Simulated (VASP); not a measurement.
Calculation: PBE GGA, VASP's PBE PAW potentials (set 64) (plane waves; VASP).

Input for VASP

**KPOINTS**
```
Automatic
0
gamma
  9 9 4
```

INCAR:
```
SYSTEM = TiSe2
PREC = Accurate
ENCUT = 400
EDIFF = 1E-6
NELM = 100
ALGO = Normal
LREAL = .FALSE.
LASPH = .TRUE.
ISMEAR = 1
SIGMA = 0.1
GGA = PE
LMAXMIX = 4
LWAVE = .FALSE.
LCHARG = .FALSE.
IBRION = 2
ISIF = 3
NSW = 60
EDIFFG = -0.02
```

POSCAR:
```
TiSe2
1
    1.7644843367    -3.0561765901    -0.0000000000
    1.7644843367     3.0561765901     0.0000000000
    0.0000000000     0.0000000000     6.5778257587
Ti Se
1 2
Direct
  0.0000000000   0.0000000000   0.0000000000
  0.3333330000   0.6666670000   0.2365242061
  0.6666670000   0.3333330000   0.7634757939
```

POTCAR, in this order: Ti_sv Se (PBE.64 set). Program: vasp_std.

Q: What will the output report for the number of irreducible k-points (NKPTS), number of bands (NBANDS), largest plane-wave count, number of space-group operations, FFT grid (NGX, NGY, NGZ)?

A: 
```json
{
  "number of irreducible k-points (NKPTS)": "43",
  "number of bands (NBANDS)": "16",
  "largest_plane_wave_count": "1305",
  "number_of_space_group_operations": "12",
  "FFT grid (NGX, NGY, NGZ)": "24 × 24 × 48"
}
```

The compound is TiSe2 in the 1T layered structure. This run relaxes it. Symmetry was kept, so distortions that lower it aren't found. The start is the result of an earlier pass.
